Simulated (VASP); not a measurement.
These are PBEsol GGA, VASP's PBE PAW potentials (set 64) (plane waves; VASP) values and carry that method's errors. For the alloy's cell: Settings: 520 eV cut-off, 8×8×8 Γ-centred mesh, tetrahedra with Blöchl corrections, potentials Zr_sv N V_sv.

```json
[
 {"end member": "VN (rock salt)", "E (eV/atom)": "-10.2810", "V (Å³/atom)": "8.46", "gap (eV)": "0.00"},
 {"end member": "ZrN (rock salt)", "E (eV/atom)": "-10.7758", "V (Å³/atom)": "11.81", "gap (eV)": "0.00"}
]
```

An ordered cell with a fraction 0.75 of the second end member relaxes, with every atom held on its site by symmetry and only the cell edge free, to

Space group Pm-3m (No. 221); a = 4.4645 Å, b = 4.4645 Å, c = 4.4645 Å, α = 90.00°, β = 90.00°, γ = 90.00°

```csv
atom,site,symmetry,x,y,z
Zr,3c,4/mm.m,0.0000,0.5000,0.5000
N,3d,4/mm.m,0.0000,0.0000,0.5000
N,1b,m-3m,0.5000,0.5000,0.5000
V,1a,m-3m,0.0000,0.0000,0.0000
```

**Question.** Estimate the mixing energy and the gap of this cell.

**Answer.** Its energy is -10.5545 eV/atom, so the mixing energy is 98 meV/atom. The volume of 11.12 Å³/atom lies +1.4 % from the linear mean. The cell is without a gap at this level.
